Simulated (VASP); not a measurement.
# BaCd2As2 with PBEsol: from relaxation to properties, part 2 of 4

Wanted: the relaxed cell of BaCd2As2 and its properties. The start is a computed cell from the Materials Project.

VASP 6.6.1, plane waves and PAW; the level of theory is named at each step.

Still holding for the runs below: The gap is under twice the smearing width, so the edge states are partly filled and the run can't tell a small gap from a semimetal.

So far, gap on the k-mesh (eV): step 2 (relaxing cell and atoms (PBEsol)) 0.212.

**3. Second relaxation**

Level of this step: PBEsol; plane waves and PAW (Ba_sv, Cd, As) (VASP).

A relaxation keeps the plane waves of the cell it began with, so it is repeated from the new cell, on a basis made for it.

The input, INCAR:

```
SYSTEM = BaCd2As2
PREC = Accurate
ENCUT = 400
EDIFF = 1E-06
NELM = 100
ISMEAR = 1
SIGMA = 0.2
LREAL = .FALSE.
ALGO = Normal
GGA = PS
NBANDS = 28
LORBIT = 11
LWAVE = .FALSE.
LCHARG = .FALSE.
KPAR = 4
IBRION = 2
NSW = 60
ISIF = 3
EDIFFG = -0.01
```

The input, POSCAR:

```
BaCd2As2
1.0
    4.5034127122      0.0000000000      0.0000000000
   -2.2517063561      3.9000698125      0.0000000000
    0.0000000000      0.0000000000      7.6309685096
Ba Cd As
1 2 2
Direct
    0.0000000000      0.0000000000      0.0000000000
    0.6666666700      0.3333333300      0.3702859332
    0.3333333300      0.6666666700      0.6297140668
    0.6666666700      0.3333333300      0.7375331473
    0.3333333300      0.6666666700      0.2624668527
```

The input, KPOINTS:

```
Automatic mesh
0
Gamma
7 7 4
0 0 0
```

Potentials, in the order of the species: Ba_sv, Cd and As (PBE family, release 64).

Run with:

```
$ mpirun -np 4 vasp_std
```

The program printed:

```text
[banner, memory and clock lines left out]
running    4 mpi-ranks, on    1 nodes
 distrk:  each k-point on    1 cores,    4 groups
 distr:  one band on    1 cores,    1 groups

 POSCAR found type information on POSCAR BaCdAs
 POSCAR found :  3 types and       5 ions
 [... a notice as in an earlier step ...]

 LDA part: xc-table for (Slater+PW92), standard interpolation
 POSCAR, INCAR and KPOINTS ok, starting setup
 FFT: planning ... GRIDC
 FFT: planning ... GRID_SOFT
 FFT: planning ... GRID
 WAVECAR not read
 entering main loop
       N       E                     dE             d eps       ncg     rms          rms(c)
DAV:   1     0.252077889374E+03    0.25208E+03   -0.17860E+04  1568   0.116E+03
DAV:   2    -0.342477338550E+01   -0.25550E+03   -0.24741E+03  1740   0.297E+02
DAV:   3    -0.191433875822E+02   -0.15719E+02   -0.15609E+02  1932   0.741E+01
DAV:   4    -0.194637769528E+02   -0.32039E+00   -0.32009E+00  2204   0.808E+00
DAV:   5    -0.194681975410E+02   -0.44206E-02   -0.44202E-02  1928   0.808E-01    0.782E+00
DAV:   6    -0.179350635086E+02    0.15331E+01   -0.47082E+00  1808   0.168E+01    0.653E+00
DAV:   7    -0.178870342760E+02    0.48029E-01   -0.89864E-01  1792   0.423E+00    0.362E+00
DAV:   8    -0.178790655985E+02    0.79687E-02   -0.75525E-02  1904   0.250E+00    0.511E-01
DAV:   9    -0.178771278728E+02    0.19377E-02   -0.14242E-02  1872   0.110E+00    0.122E-01
DAV:  10    -0.178772134767E+02   -0.85604E-04   -0.13449E-03  1796   0.201E-01    0.615E-02
DAV:  11    -0.178772484792E+02   -0.35003E-04   -0.19364E-04  2052   0.846E-02    0.270E-02
DAV:  12    -0.178772725791E+02   -0.24100E-04   -0.38460E-05  1716   0.337E-02    0.111E-02
DAV:  13    -0.178772731464E+02   -0.56733E-06   -0.50721E-06  1580   0.146E-02
   1 F= -.17877273E+02 E0= -.17877478E+02  d E =-.178773E+02
 curvature:   0.00 expect dE= 0.000E+00 dE for cont linesearch  0.000E+00
 trial: gam= 0.00000 g(F)=  0.135E-06 g(S)=  0.846E-04 ort = 0.000E+00 (trialstep = 0.100E+01)
 search vector abs. value=  0.847E-04
 bond charge predicted
       N       E                     dE             d eps       ncg     rms          rms(c)
DAV:   1    -0.178780043490E+02   -0.73177E-03   -0.17866E-02  1656   0.115E+00    0.189E-01
DAV:   2    -0.178773875660E+02    0.61678E-03   -0.18424E-03  1840   0.459E-01    0.651E-02
DAV:   3    -0.178773167510E+02    0.70815E-04   -0.16431E-04  1792   0.918E-02    0.527E-02
DAV:   4    -0.178773041587E+02    0.12592E-04   -0.54753E-05  2164   0.451E-02    0.711E-03
DAV:   5    -0.178773038900E+02    0.26877E-06   -0.11805E-05  1888   0.327E-02    0.716E-03
DAV:   6    -0.178773044379E+02   -0.54794E-06   -0.11117E-06   964   0.914E-03
   2 F= -.17877304E+02 E0= -.17877508E+02  d E =-.312915E-04
 trial-energy change:   -0.000031  1 .order   -0.000033   -0.000085    0.000018
 step:   0.8225(harm=  0.8225)  dis= 0.00004  next Energy=   -17.877308 (dE=-0.348E-04)
 reached required accuracy - stopping structural energy minimisation
```

Run time: 19 s. Hardware: 4 MPI ranks of Intel Xeon 6975P-C (Granite Rapids), shared host; peak memory 0.98 GiB.

OUTCAR, selected parts (step 3):

```text
  LATTYP: Found a hexagonal cell.
 ALAT       =     4.5034127122
 C/A-ratio  =     1.6944857150

The static configuration has the point symmetry D_3d.

 Found     28 irreducible k-points:

   dimension x,y,z NGX =    30 NGY =   30 NGZ =   50
   dimension x,y,z NGXF=    60 NGYF=   60 NGZF=  100

   ENCUT  =  400.0 eV  29.40 Ry    5.42 a.u.   7.34  7.34 12.44*2*pi/ulx,y,z

   NELECT =      44.0000    total number of electrons

 E-fermi :   2.9489

 k-point     1 :       0.0000    0.0000    0.0000
  band No.  band energies     occupation
    ...
     18       1.5650      2.00000
     19       1.5651      2.00000
     20       2.6956      2.07040
     21       2.8392      1.79106
     22       2.8392      1.79106
     23       3.0555      0.22488
     24       3.3064     -0.02985
     25       4.7104     -0.00000
     26       5.4494     -0.00000
     27       5.4494     -0.00000
    ...

 k-point     2 :       0.1429    0.0000    0.0000
  band No.  band energies     occupation
    ...
     18       0.6120      2.00000
     19       1.3820      2.00000
     20       1.4590      2.00000
     21       2.4220      2.00124
     22       2.4531      2.00254
     23       3.9186     -0.00000
     24       4.1439     -0.00000
     25       5.0925     -0.00000
     26       5.8284     -0.00000
     27       6.0412     -0.00000
    ...

  Total        0.0298166      0.0298166      0.0051481     -0.0000000      0.0000000      0.0000000
  in kB        0.3568970      0.3568970      0.0616218     -0.0000000      0.0000000      0.0000000
  external PRESSURE =       0.2584719 kB  Pullay stress =       0.0000000 kB

  energy-cutoff  :      400.00
  volume of cell :      133.85
      direct lattice vectors                 reciprocal lattice vectors
     4.502364452 -0.000000000 -0.000000000     0.222105520  0.128232682  0.000000000
    -2.251182226  3.899161993 -0.000000000     0.000000000  0.256465364  0.000000000
     0.000000000  0.000000000  7.624547956     0.000000000  0.000000000  0.131155316

 POSITION                                       TOTAL-FORCE (eV/Angst)
 -----------------------------------------------------------------------------------
      4.50236     -0.00000     -0.00000         0.000000      0.000000      0.000000
      2.25118      1.29972      2.82322        -0.000000      0.000000     -0.002946
     -0.00000      2.59944      4.80133         0.000000      0.000000      0.002946
      2.25118      1.29972      5.62332         0.000000      0.000000      0.005036
     -0.00000      2.59944      2.00123        -0.000000      0.000000     -0.005036
 -----------------------------------------------------------------------------------
    total drift:                                0.000000      0.000000     -0.000000

  FREE ENERGIE OF THE ION-ELECTRON SYSTEM (eV)
  ---------------------------------------------------
  free  energy   TOTEN  =       -17.8773044379 eV

  energy  without entropy=      -17.8779157534  energy(sigma->0) =      -17.87750821

 total charge
# of ion       s       p       d       tot
------------------------------------------
    1        2.011   5.584   0.352   7.947
    2        0.473   0.330   9.512  10.315
    3        0.473   0.330   9.512  10.315
    4        1.224   1.546   0.016   2.787
    5        1.224   1.546   0.016   2.787
--------------------------------------------------
tot          5.404   9.337  19.408  34.149

[... 3 parts as in an earlier step ...]

[... 7 further parts left out ...]
```

CONTCAR:

```
BaCd2As2
   1.00000000000000
     4.5023644520118884   -0.0000000000000000   -0.0000000000000000
    -2.2511822260059442    3.8991619925473127   -0.0000000000000000
     0.0000000000000000    0.0000000000000000    7.6245479559875076
  Ba              Cd              As
     1     2     2
Direct
     1.0000000000000000    0.0000000000000000    0.0000000000000000
     0.6666666699999979    0.3333333300000021    0.3702799852955559
     0.3333333300000021    0.6666666699999979    0.6297200147044442
     0.6666666699999979    0.3333333300000021    0.7375286195835641
     0.3333333300000021    0.6666666699999979    0.2624713804164359
```

Little changed from the start: no atom moved by 0.005 Å and no cell edge by 0.1 %.

This step gave:

- free energy (TOTEN): -17.88 eV
- energy at zero smearing: -17.88 eV
- Fermi energy: 2.949 eV
- pressure: 0.02585 GPa
- SCF cycles over all ionic steps: 19
- gap on the k-mesh: 0.2163 eV
- least direct gap on the k-mesh: 0.2163 eV

It ends with a largest force of 0.005 eV/Å and a pressure of 0.03 GPa. The volume moved by only 0.13 %, so the volume is settled.

**4. Single point with fields (PBEsol)**

The relaxed cell gets a fresh self-consistent run, on a basis set for its own volume, to fix the density and to check the remaining stress.

INCAR, as its differences from that of step 3:

```diff
@@ -13,7 +13,5 @@
 LWAVE = .FALSE.
-LCHARG = .FALSE.
-KPAR = 4
-IBRION = 2
-NSW = 60
-ISIF = 3
-EDIFFG = -0.01
+LCHARG = .TRUE.
+ISIF = 2
+LELF = .TRUE.
+LVHAR = .TRUE.
```

The input, POSCAR:

```
BaCd2As2
1.0
    4.5023644520      0.0000000000      0.0000000000
   -2.2511822260      3.8991619925      0.0000000000
    0.0000000000      0.0000000000      7.6245479560
Ba Cd As
1 2 2
Direct
    0.0000000000      0.0000000000      0.0000000000
    0.6666666700      0.3333333300      0.3702799853
    0.3333333300      0.6666666700      0.6297200147
    0.6666666700      0.3333333300      0.7375286196
    0.3333333300      0.6666666700      0.2624713804
```

KPOINTS is that of step 3.

Run with:

```
$ mpirun -np 4 vasp_std
```

The program printed:

```text
[banner, memory and clock lines left out]
running    4 mpi-ranks, on    1 nodes
 distrk:  each k-point on    4 cores,    1 groups
 distr:  one band on    1 cores,    4 groups

 POSCAR found type information on POSCAR BaCdAs
 POSCAR found :  3 types and       5 ions
 [... a notice as in an earlier step ...]

 LDA part: xc-table for (Slater+PW92), standard interpolation
 POSCAR, INCAR and KPOINTS ok, starting setup
 FFT: planning ... GRIDC
 FFT: planning ... GRID_SOFT
 FFT: planning ... GRID
 WAVECAR not read
 entering main loop
       N       E                     dE             d eps       ncg     rms          rms(c)
DAV:   1     0.252902880782E+03    0.25290E+03   -0.17942E+04  1568   0.116E+03
DAV:   2    -0.340130735925E+01   -0.25630E+03   -0.24878E+03  1716   0.298E+02
DAV:   3    -0.191399886291E+02   -0.15739E+02   -0.15626E+02  1976   0.736E+01
DAV:   4    -0.194659686535E+02   -0.32598E+00   -0.32551E+00  2232   0.811E+00
DAV:   5    -0.194709485807E+02   -0.49799E-02   -0.49793E-02  1984   0.807E-01    0.784E+00
DAV:   6    -0.179352679125E+02    0.15357E+01   -0.46968E+00  1828   0.168E+01    0.654E+00
DAV:   7    -0.178868062703E+02    0.48462E-01   -0.89412E-01  1792   0.424E+00    0.363E+00
DAV:   8    -0.178786948081E+02    0.81115E-02   -0.74606E-02  1872   0.249E+00    0.510E-01
DAV:   9    -0.178767921128E+02    0.19027E-02   -0.13988E-02  1896   0.109E+00    0.124E-01
DAV:  10    -0.178768781311E+02   -0.86018E-04   -0.13216E-03  1780   0.200E-01    0.619E-02
DAV:  11    -0.178769138564E+02   -0.35725E-04   -0.19434E-04  2056   0.845E-02    0.268E-02
DAV:  12    -0.178769375913E+02   -0.23735E-04   -0.37668E-05  1716   0.333E-02    0.111E-02
DAV:  13    -0.178769382442E+02   -0.65285E-06   -0.45608E-06  1456   0.134E-02
   1 F= -.17876938E+02 E0= -.17877142E+02  d E =0.611842E-03
```

Elapsed: 14 s, on 4 MPI ranks; peak memory 0.62 GiB.

OUTCAR, selected parts (step 4):

```text
  LATTYP: Found a hexagonal cell.
 ALAT       =     4.5023644520
 C/A-ratio  =     1.6934541922

The static configuration has the point symmetry D_3d.

 Found     28 irreducible k-points:

   ENCUT  =  400.0 eV  29.40 Ry    5.42 a.u.   7.34  7.34 12.43*2*pi/ulx,y,z

   NELECT =      44.0000    total number of electrons

 E-fermi :   2.9488

 k-point     1 :       0.0000    0.0000    0.0000
  band No.  band energies     occupation
    ...
     18       1.5649      2.00000
     19       1.5649      2.00000
     20       2.6954      2.07039
     21       2.8391      1.79148
     22       2.8391      1.79148
     23       3.0553      0.22528
     24       3.3065     -0.02975
     25       4.7103     -0.00000
     26       5.4492     -0.00000
     27       5.4492     -0.00000
    ...

 k-point     2 :       0.1429    0.0000    0.0000
  band No.  band energies     occupation
    ...
     18       0.6120      2.00000
     19       1.3819      2.00000
     20       1.4588      2.00000
     21       2.4219      2.00124
     22       2.4529      2.00254
     23       3.9184     -0.00000
     24       4.1438     -0.00000
     25       5.0923     -0.00000
     26       5.8282     -0.00000
     27       6.0410     -0.00000
    ...

  Total        0.0231704      0.0231704     -0.0026502      0.0000000      0.0000000      0.0000000
  in kB        0.2773433      0.2773433     -0.0317220      0.0000000      0.0000000      0.0000000
  external PRESSURE =       0.1743215 kB  Pullay stress =       0.0000000 kB

  energy-cutoff  :      400.00
  volume of cell :      133.85
      direct lattice vectors                 reciprocal lattice vectors
     4.502364452  0.000000000  0.000000000     0.222105520  0.128232682  0.000000000
    -2.251182226  3.899161992  0.000000000     0.000000000  0.256465364  0.000000000
     0.000000000  0.000000000  7.624547956     0.000000000  0.000000000  0.131155316

 POSITION                                       TOTAL-FORCE (eV/Angst)
 -----------------------------------------------------------------------------------
      0.00000      0.00000      0.00000         0.000000      0.000000      0.000000
      2.25118      1.29972      2.82322         0.000000     -0.000000     -0.003480
     -0.00000      2.59944      4.80133         0.000000      0.000000      0.003480
      2.25118      1.29972      5.62332         0.000000      0.000000      0.005270
     -0.00000      2.59944      2.00123        -0.000000     -0.000000     -0.005270
 -----------------------------------------------------------------------------------
    total drift:                               -0.000000      0.000000     -0.000000

  FREE ENERGIE OF THE ION-ELECTRON SYSTEM (eV)
  ---------------------------------------------------
  free  energy   TOTEN  =       -17.8769382442 eV

  energy  without entropy=      -17.8775500863  energy(sigma->0) =      -17.87714219

 total charge
# of ion       s       p       d       tot
------------------------------------------
    1        2.011   5.584   0.352   7.947
    2        0.473   0.330   9.512  10.314
    3        0.473   0.330   9.512  10.314
    4        1.224   1.547   0.016   2.787
    5        1.224   1.547   0.016   2.787
--------------------------------------------------
tot          5.404   9.337  19.408  34.149

[... 4 parts as in an earlier step ...]

[... 6 further parts left out ...]
```

Numbers from this step:

| Property | Result |
| --- | --- |
| electronic steps | 13 |
| pressure | 0.01743 GPa |
| gap on the k-mesh | 0.2162 eV |
| least direct gap on the k-mesh | 0.2162 eV |

Valence electrons inside each PAW sphere by angular momentum. Sphere charges, by row:

```csv
atom,s (e),p (e),d (e),tot (e)
Ba1,2.011,5.584,0.352,7.947
Cd2,0.473,0.33,9.512,10.31
Cd3,0.473,0.33,9.512,10.31
As4,1.224,1.547,0.016,2.787
As5,1.224,1.547,0.016,2.787
```

Electrostatic potential energy in the ac plane at fractional y = 0.333, with atoms of Cd and As within 0.2 Å of it. With pseudopotentials it is smooth inside the atoms' cores, unlike the true potential.

Ten even steps from '_' (-37 eV) to '@' (3 eV), each cell a mean:
```
%%%%%%%%%%@@@@@@@@@@@@@@@@@@
@@%%%%%%%%@@@@@@@@@@@@@@@@@@
@@@@@@@@@@@@@@@@%%%%%%@@@@@@
@@@@@@@@@@@@@@##--::::**%%@@
@@@@@@@@@@@@%%--______..##@@
@@@@@@@@@@@@##..__++::__++@@
@@@@@@@@@@@@##..__::____**@@
@@@@@@@@@@@@%%++______==%%@@
@@@@@@@@@@@@@@%%**++**%%@@@@
@@@@@@@@@@@@@@@@@@%%%%@@@@@@
@@@@@@@@@@@@@@@@%%%%%%@@@@@@
@@@@@@@@@@@@@@%%##**####%%@@
@@@@@@@@@@@@%%****++****##@@
@@@@@@@@@@@@##**++++++**##%%
@@@@@@@@@@@@##**++++++**##%%
@@@@@@@@@@@@##**++++++**##@@
@@@@@@@@@@@@%%##******##%%@@
@@@@@@@@@@@@@@@@%%%%%%%%@@@@
@@@@@@@@@@@@@@@@@@@@@@@@@@@@
@@@@@@@@@@@@@@@@@@@@@@@@@@@@
@@%%%%%%@@@@@@@@@@@@@@@@@@@@
%%%%%%%%%%@@@@@@@@@@@@@@@@@@
%%%%##%%%%@@@@@@@@@@@@@@@@@@
```
Columns run along a (4.5 Å; values clipped at the 3rd and 97th percentile), rows up along c (7.6 Å). Atoms in or near the plane, at fractional coordinates: Cd at (0.67, 0.37), As at (0.67, 0.74).

ELF in the ac plane at fractional y = 0.333, with atoms of Cd and As within 0.2 Å of it. It is the smooth field of the valence electrons, not physical close to the nuclei.

Ten even steps from '0' (0.00) to '9' (0.86), each cell a mean:
```
24542112565311
12321125888631
11101258999963
21002589999986
42113799988997
42224799756998
42223699756897
32222589888986
22222368888874
22222245666543
11111122222222
11111112222221
12222222211222
23333222000122
35554222000122
46665322100222
57776422323223
56666432222223
44444322222223
22222111111111
11211000000000
13332000000000
24542100121000
```
Columns run along a (4.5 Å), rows up along c (7.6 Å). Atoms in or near the plane, at fractional coordinates: Cd at (0.67, 0.37), As at (0.67, 0.74).

Valence density in the ac plane at fractional y = 0.333, with atoms of Cd and As within 0.2 Å of it. It is the smooth field of the valence electrons, not physical close to the nuclei.

Values in e/Å³, 23 rows by 14 columns, each cell a mean:
```
 0.1  0.2  0.2  0.2  0.1  0.1  0.1  0.1  0.1  0.1  0.1  0.1  0.1  0.1
 0.1  0.1  0.1  0.1  0.1  0.1  0.1  0.1  0.2  0.2  0.2  0.1  0.1  0.1
 0.1  0.1  0.1  0.1  0.1  0.1  0.2  0.2  0.3  0.4  0.3  0.3  0.2  0.1
 0.1  0.1  0.1  0.1  0.1  0.1  0.3  0.4  0.6  0.6  0.6  0.5  0.3  0.2
 0.1  0.1  0.1  0.1  0.1  0.2  0.4  0.6  0.5  0.3  0.4  0.6  0.4  0.2
 0.1  0.1  0.1  0.1  0.1  0.2  0.4  0.6  0.2 -0.1  0.1  0.5  0.5  0.3
 0.2  0.1  0.1  0.1  0.2  0.2  0.4  0.6  0.3  0.0  0.2  0.5  0.5  0.3
 0.2  0.1  0.2  0.1  0.2  0.2  0.3  0.5  0.5  0.5  0.5  0.5  0.4  0.2
 0.1  0.1  0.2  0.1  0.1  0.2  0.2  0.3  0.4  0.5  0.5  0.4  0.2  0.2
 0.1  0.1  0.1  0.1  0.1  0.1  0.1  0.2  0.3  0.3  0.3  0.2  0.2  0.1
 0.1  0.1  0.1  0.1  0.1  0.1  0.1  0.2  0.3  0.3  0.3  0.2  0.1  0.1
 0.1  0.1  0.1  0.1  0.1  0.1  0.2  0.3  0.7  0.9  0.8  0.4  0.2  0.1
 0.1  0.1  0.1  0.1  0.1  0.1  0.3  0.9  2.4  3.4  2.8  1.2  0.4  0.2
 0.1  0.1  0.1  0.1  0.1  0.2  0.5  1.9  5.2  7.6  6.2  2.7  0.7  0.2
 0.1  0.1  0.1  0.1  0.1  0.2  0.6  2.1  5.8  8.4  6.9  2.9  0.8  0.2
 0.2  0.2  0.2  0.2  0.2  0.2  0.4  1.3  3.6  5.1  4.2  1.8  0.6  0.2
 0.2  0.2  0.2  0.2  0.2  0.2  0.2  0.5  1.1  1.6  1.3  0.6  0.3  0.2
 0.2  0.2  0.2  0.2  0.2  0.1  0.1  0.2  0.3  0.4  0.3  0.2  0.2  0.1
 0.1  0.2  0.2  0.2  0.1  0.1  0.1  0.1  0.1  0.1  0.1  0.1  0.1  0.1
 0.1  0.1  0.1  0.1  0.1  0.1  0.1  0.1  0.1  0.1  0.1  0.1  0.1  0.1
 0.1  0.1  0.2  0.2  0.1  0.1  0.0  0.0  0.0  0.0  0.0  0.0  0.0  0.1
 0.1  0.2  0.2  0.2  0.1  0.1  0.0  0.0  0.0  0.0  0.0  0.0  0.0  0.1
 0.1  0.2  0.3  0.2  0.1  0.1  0.1  0.0  0.0  0.0  0.0  0.0  0.0  0.1
```
Columns run along a (4.5 Å), rows up along c (7.6 Å). Atoms in or near the plane, at fractional coordinates: Cd at (0.67, 0.37), As at (0.67, 0.74).

In this run the pressure is 0.02 GPa, small enough to go on.

[end of part 2 of 4]

[Lines on the potential files, build, host, timing and source positions are cut from VASP's logs without a mark.]

[Logs are printed without paths, hosts, clocks, repeated set-up lines and the standing remarks that a program may print on its own settings, such as how far it seeks lower states.]

[Hosts, paths, dates, database ids (printed as entryN), source tags and the programs' standing remarks are cut or masked in the printed files.]

[A measured line is paired with the nearest computed mode of its activity, which favours agreement.]

[In band tables of VASP the shares of atoms and orbitals are scaled to a sum of 1 inside the atoms' spheres.]
